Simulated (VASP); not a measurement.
TiO₂ (rutile):

```
CELL_PARAMETERS angstrom
      4.59000     0.00000     0.00000
      0.00000     4.59000     0.00000
      0.00000     0.00000     2.96000
ATOMIC_POSITIONS crystal
  Ti 0.00000 0.00000 0.00000
  Ti 0.50000 0.50000 0.50000
  O  0.30500 0.30500 0.00000
  O  0.80500 0.19500 0.50000
  O  0.19500 0.80500 0.50000
  O  0.69500 0.69500 0.00000
```

The lowest empty band near Γ, direction c, from PBE with spin-orbit coupling in VASP (PAW); its two spin partners are averaged. The gap over the points computed is 1.87 eV, and the next band on that side lies 0.31 eV away at the edge.

Run with 520 eV cut-off, 6×6×8 Γ-centred mesh, Gaussian smearing of 0.050 eV, potentials Ti_sv O.

```
distance from the edge in k (1/Å)  distance in energy (meV)
---------------------------------  ------------------------
0.025                                                   4.2
0.035                                                   8.2
0.050                                                  16.6
0.070                                                  32.2
```

Task: Fit a parabola, E = ħ²k²/2m* (ħ²/2m0 = 3.810 eV Å²), and predict the row at 0.095 1/Å.

Result: The electron mass is m* = 0.578 m0, and so 59.5 meV. The run gave 58.3 meV, -1.2 meV from the fit, as the band rises more slowly than a parabola away from the edge.

Left out are points under 3 meV from the edge, since the levels carry 0.1 meV, and points farther than half the way to the next band.

The compound is TiO2 in the rutile structure. The cell was not relaxed at this level, forces remain on its atoms.
